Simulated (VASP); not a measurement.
# NbTe2 in VASP: further runs

Runs on NbTe2. Level: PBE+D3(BJ). Tasks: single point, relaxation of the atoms.

All numbers are computed with VASP 6.6.1; they aren't measurements. Logs are shortened: lines on timing, memory, paths and dates and some standing lists are left out, and cuts for length are marked.

## Step 1: The undisturbed slab

The cell holds a slab with vacuum, 3 atoms: a = 3.594 Å, b = 3.594 Å, c = 32.000 Å, α = 90.00°, β = 90.00°, γ = 120.00°.

The cell was built by a generator and needn't be a form met in nature.

## Step 2: Single point, PBE+D3(BJ) (biaxial strain -0.040, atoms relaxed)

File INCAR:

```
SYSTEM = NbTe2
  PREC = Accurate
  ENCUT = 520
  EDIFF = 1E-6
  ISMEAR = 0
  SIGMA = 0.1
  LREAL = .False.
  LASPH = .True.
  NELM = 100
  ALGO = Fast
  ISIF = 2
  LWAVE = .False.
  LCHARG = .True.
  LDIPOL = .True.
  IDIPOL = 3
  DIPOL = 0.5 0.5 0.500
  GGA = PE
  IVDW = 12
  LELF = .True.
  LVHAR = .True.
  LVACPOTAV = .True.
  NBANDS = 20
```

File KPOINTS:

```
Automatic mesh
0
Gamma
  15 15 1
  0 0 0
```

File POSCAR:

```
NbTe2
1.0
    3.4504340003      0.0000000000      0.0000000000
   -1.7252170002      2.9881634983      0.0000000000
    0.0000000000      0.0000000000     32.0000000000
Nb Te
1 2
Direct
    0.0000000000      0.0000000000      0.5000000000
    0.3333333333      0.6666666667      0.5607053926
    0.6666666667      0.3333333333      0.4392946074
```

Potentials or basis: VASP PAW PBE potentials, release 64 (Nb_sv, Te).

Launch:

```bash
cat potpaw_PBE.64/Nb_sv/POTCAR potpaw_PBE.64/Te/POTCAR > POTCAR
mpirun -np 1 vasp_std > vasp.out
```

OUTCAR:

```text
SYSTEM = NbTe2
   PREC = Accurate
   ENCUT = 520
   EDIFF = 1E-6
   ISMEAR = 0
   LREAL = .False.
   LASPH = .True.
   NELM = 100
   ISIF = 2
   GGA = PE
   IVDW = 12
 IVDW          = 12

 ion  position               nearest neighbor table
   1  0.000  0.000  0.500-   2 2.78   3 2.78   2 2.78   3 2.78   3 2.78   2 2.78
   2  0.333  0.667  0.561-   1 2.78   1 2.78   1 2.78
   3  0.667  0.333  0.439-   1 2.78   1 2.78   1 2.78

  LATTYP: Found a hexagonal cell.
 ALAT       =     3.4504340003
 C/A-ratio  =     9.2741956511

  Lattice vectors:

 A1 = (   3.4504340003,   0.0000000000,   0.0000000000)
 A2 = (  -1.7252170002,   2.9881634983,   0.0000000000)
 A3 = (   0.0000000000,   0.0000000000,  32.0000000000)

Analysis of symmetry for initial positions (statically):
=====================================================================
 Subroutine PRICEL returns:
 Original cell was already a primitive cell.

 Routine SETGRP: Setting up the symmetry group for a
 hexagonal supercell.

 Subroutine GETGRP returns: Found 12 space group operations
 (whereof 12 operations were pure point group operations)
 out of a pool of 24 trial point group operations.

The static configuration has the point symmetry D_3d.

Analysis of symmetry for dynamics (positions and initial velocities):
=====================================================================
 Subroutine PRICEL returns:
 Original cell was already a primitive cell.

 Routine SETGRP: Setting up the symmetry group for a
 hexagonal supercell.

 Subroutine GETGRP returns: Found 12 space group operations
 (whereof 12 operations were pure point group operations)
 out of a pool of 24 trial point group operations.

The dynamic configuration has the point symmetry D_3d.

 Subroutine INISYM returns: Found 12 space group operations
 (whereof 12 operations are pure point group operations),
 and found     1 'primitive' translations

----------------------------------------------------------------------------------------

                                     Primitive cell

  volume of cell :     329.9347

  direct lattice vectors                    reciprocal lattice vectors
     3.450434000  0.000000000  0.000000000     0.289818614  0.167326855  0.000000000
    -1.725217000  2.988163498  0.000000000     0.000000000  0.334653710  0.000000000
     0.000000000  0.000000000 32.000000000     0.000000000  0.000000000  0.031250000

  length of vectors
     3.450434000  3.450434000 32.000000000     0.334653710  0.334653710  0.031250000

[... 91 lines left out ...]
   TEBEG  =    0.0;   TEEND  =   0.0 temperature during run
   PSTRESS=    0.0 pullay stress
   NELECT =      25.0000    total number of electrons
   NUPDOWN=      -1.0000    fix difference up-down
   EMIN   =  10.00;   EMAX   =-10.00  energy-range for DOS
   EFERMI =   0.00;   METHOD = LEGACY
   ISMEAR =     0;   SIGMA  =   0.10  broadening in eV -4-tet -1-fermi 0-gaus
   EFERMI_NEDOS =   21; number of points for ismear=-14 and -15
   IALGO  =     68    algorithm
   IMIX   =      4    mixing-type and parameters
     AMIX     =   0.40;   BMIX     =  1.00
     AMIX_MAG =   1.60;   BMIX_MAG =  1.00
  volume/ion in A,a.u.               =     109.98       742.17
  Fermi-wavevector in a.u.,A,eV,Ry     =   0.692754  1.309115  6.529539  0.479908
  Thomas-Fermi vector in A             =   1.774775
   LORBIT       =      0    0 simple, 1 ext, 2 COOP (PROOUT), +10 PAW based schemes
   GGA     = PE    functional components
   LHFCALC =     F    Hartree Fock is set to
   AEXX    =    0.0000 exact exchange contribution
   IVDW    =    12    specifies the selected vdW correction
   LEPSILON=     F    determine dielectric tensor
   LRPA    =     F    only Hartree local field effects (RPA)
 non-spin polarized calculation
 RMM-DIIS sequential band-by-band and
 Gauss-broadening in eV      SIGMA  =   0.10
  energy-cutoff  :      520.00
  volume of cell :      329.93
 maximum number of plane-waves:      8961
 NGX is ok and might be reduce to    28
   NGX = 13   NGY = 13   NGZ =119

 dipolmoment           0.000000      0.000000      0.000000 electrons x Angstroem

 number of electron      25.0000001 magnetization

 dipolmoment           0.000000      0.000000     -0.000000 electrons x Angstroem

 Free energy of the ion-electron system (eV)
  ---------------------------------------------------
  ext. energy  EPLUGINS =         0.00000000
  ---------------------------------------------------
  free energy    TOTEN  =       -17.56403092 eV

  energy without entropy =      -17.54867144  energy(sigma->0) =      -17.55635118

 E-fermi :  -1.4590     XC(G=0):  -2.7659

 val. band max:       -1.4703388551   @ k =   0.1333  -0.0000   0.0000
 cond. band min:      -1.4155321277   @ k =   0.3333   0.1333   0.0000
 fundamental gap:      0.0548067274
 Fermi energy:        -1.4590089092

 k-point     1 :       0.0000    0.0000    0.0000
  band No.  band energies     occupation
      1     -56.5469      2.00000
      2     -32.6539      2.00000
      3     -32.5425      2.00000
      4     -32.5425      2.00000
      5     -14.4694      2.00000
      6     -13.7498      2.00000
[... 541 lines left out ...]
     19       4.0014      0.00000
     20       5.6989      0.00000

 [... further k-points ...]

------------------------ aborting loop because EDIFF is reached ----------------------------------------

 vacuum level on the upper side and lower side of the slab       (xc-potential included)        -0.166        -0.166

 Edisp (eV)   -1.27078

 E8    (eV) :    -0.6246

  FORCE on cell =-STRESS in cart. coord.  units (eV):
  Direction    XX          YY          ZZ          XY          YZ          ZX
  --------------------------------------------------------------------------------------
  -------------------------------------------------------------------------------------
  Total       2.37226     2.37226    -0.05663    -0.00000     0.00000    -0.00000
  in kB      11.51977    11.51977    -0.27498    -0.00000     0.00000    -0.00000
  external pressure =        7.59 kB  Pullay stress =        0.00 kB

 VOLUME and BASIS-vectors are now :
 -----------------------------------------------------------------------------
  energy-cutoff  :      520.00
  volume of cell :      329.93
      direct lattice vectors                 reciprocal lattice vectors
     3.450434000  0.000000000  0.000000000     0.289818614  0.167326855  0.000000000
    -1.725217000  2.988163498  0.000000000     0.000000000  0.334653710  0.000000000
     0.000000000  0.000000000 32.000000000     0.000000000  0.000000000  0.031250000

 POSITION                                       TOTAL-FORCE (eV/Angst)
 -----------------------------------------------------------------------------------
      0.00000      0.00000     16.00000         0.000000      0.000000      0.000000
     -0.00000      1.99211     17.94257        -0.000000      0.000000     -0.010009
      1.72522      0.99605     14.05743         0.000000      0.000000      0.010009
 -----------------------------------------------------------------------------------
    total drift:                                0.000000      0.000000     -0.000000

  FREE ENERGIE OF THE ION-ELECTRON SYSTEM (eV)
  ---------------------------------------------------
  free  energy   TOTEN  =       -18.8348083623 eV

  energy  without entropy=      -18.8194488804  energy(sigma->0) =      -18.82712862

 vacuum level on the upper side and lower side of the slab         2.996         2.996
```

stdout:

```text
POSCAR found type information on POSCAR NbTe
 POSCAR found :  2 types and       3 ions
 scaLAPACK will be used
 LDA part: xc-table for (Slater+PW92), standard interpolation
 POSCAR, INCAR and KPOINTS ok, starting setup
 FFT: planning ... GRIDC
 FFT: planning ... GRID_SOFT
 FFT: planning ... GRID
 WAVECAR not read
 entering main loop
WARNING in EDDRMM: call to ZHEGV failed, returncode =   6  3     15
```

It took 4.6 min on 1 thread of Intel Xeon Platinum 8488C (Sapphire Rapids), shared host; peak memory 0.56 GiB.

Results:

| Item | Value |
| --- | --- |
| Free energy | -18.8348 eV |
| Largest force | 0.010 eV/Å |
| Band gap on the k mesh | none (metal or under the smearing width) |
| Dispersion energy per atom | -0.424 eV |
| Work function of the upper face | 4.46 eV |
| Work function of the lower face | 4.46 eV |

Forces on the atoms (eV/Å):
```
Nb   0.000  0.000  0.000
Te   0.000  0.000 -0.010
Te   0.000  0.000  0.010
```

Levels at points of the mesh, in eV from the Fermi level:
| k point | band 11 | band 12 | band 13 | band 14 | band 15 | band 16 |
| --- | --- | --- | --- | --- | --- | --- |
| (0.00, 0.00, 0.00) | -0.80 | 0.41 | 0.41 | 2.00 | 2.00 | 3.77 |

[end of part 1 of 2]
